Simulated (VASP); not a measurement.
These are revPBE GGA, VASP's PBE PAW potentials (set 64) (plane waves; VASP) values and carry that method's errors.

Input for VASP

### INCAR
```
SYSTEM = Ba
PREC = Accurate
ENCUT = 520
EDIFF = 1E-7
NELM = 100
ALGO = Normal
LREAL = .FALSE.
LASPH = .TRUE.
ISMEAR = 1
SIGMA = 0.1
GGA = RE
LMAXMIX = 4
LWAVE = .FALSE.
LCHARG = .FALSE.
ISIF = 2
```

KPOINTS:
```
Automatic mesh
0
Gamma
10 10 10
0 0 0
```

File POSCAR:
```
Ba
1
   -2.5908251507     2.5908251507     2.5908251507
    2.5908251507    -2.5908251507     2.5908251507
    2.5908251507     2.5908251507    -2.5908251507
Ba
1
Direct
  0.0000000000   0.0000000000   0.0000000000
```

POTCAR, in this order: Ba_sv (PBE.64 set). Program: vasp_std.

Question: What will the output report for the number of irreducible k-points (NKPTS), largest plane-wave count, number of space-group operations, FFT grid (NGX, NGY, NGZ)?

Answer: 
```
Quantity                                      Result
--------------------------------------  ------------
number of irreducible k-points (NKPTS)            47
largest plane-wave count                        1894
number of space-group operations                  48
FFT grid (NGX, NGY, NGZ)                36 × 36 × 36
```

The compound is Ba in the bcc structure. This cell is one point of a volume scan, at 1.03 of the reference volume.
